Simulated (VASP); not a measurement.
A convergence study with VASP on Te (space group no. 152 when undisturbed): a few settings are varied, all else stays as given below, so the limit is that of these other settings. One atom is moved off its site, so that forces are finite.

```xyz
3
Lattice="2.2189 -3.8432 0.0000 2.2189 3.8432 0.0000 0.0000 0.0000 5.9004" Properties=species:S:1:pos:R:3 pbc="T T T"
Te     0.5836     1.0108     3.9336
Te     3.3206     0.0000     0.0000
Te     0.5836    -1.0108     1.9668
```

Level of theory: LDA (Ceperley-Alder, Perdew-Zunger), VASP's LDA PAW potentials (set 64) (plane waves; VASP). The last row used: 300 eV cut-off, 14×14×9 Γ-centred mesh shifted by (0.5, 0.5, 0.5), Fermi-Dirac smearing of 0.020 eV, potentials Te.

```tsv
setting	E (eV/atom)	pressure (GPa)	largest force (eV/Å)	irreducible k-points
2×2×1 mesh	-3.5479	2.17	1.325	4
2×2×2 mesh	-3.7678	-0.08	0.559	7
3×3×2 mesh	-3.7566	0.17	0.475	15
4×4×2 mesh	-3.7691	-0.02	0.519	26
4×4×3 mesh	-3.7738	-0.07	0.513	40
5×5×3 mesh	-3.7755	-0.11	0.508	62
6×6×4 mesh	-3.7730	-0.08	0.538	114
7×7×5 mesh	-3.7735	-0.09	0.538	195
8×8×5 mesh	-3.7736	-0.09	0.537	252
8×8×6 mesh	-3.7733	-0.08	0.538	300
9×9×6 mesh	-3.7735	-0.09	0.538	378
10×10×7 mesh	-3.7734	-0.08	0.538	545
11×11×7 mesh	-3.7735	-0.08	0.538	658
12×12×8 mesh	-3.7735	-0.08	0.538	888
14×14×9 mesh	-3.7734	-0.08	0.538	1358
```

Left out are rungs that failed or repeat a setting and relaxations that didn't move; long series are thinned to 24 rows.

The structure is a typed Te crystal (space group no. 152). The cell was not relaxed at this level, it is distorted from the ideal structure.
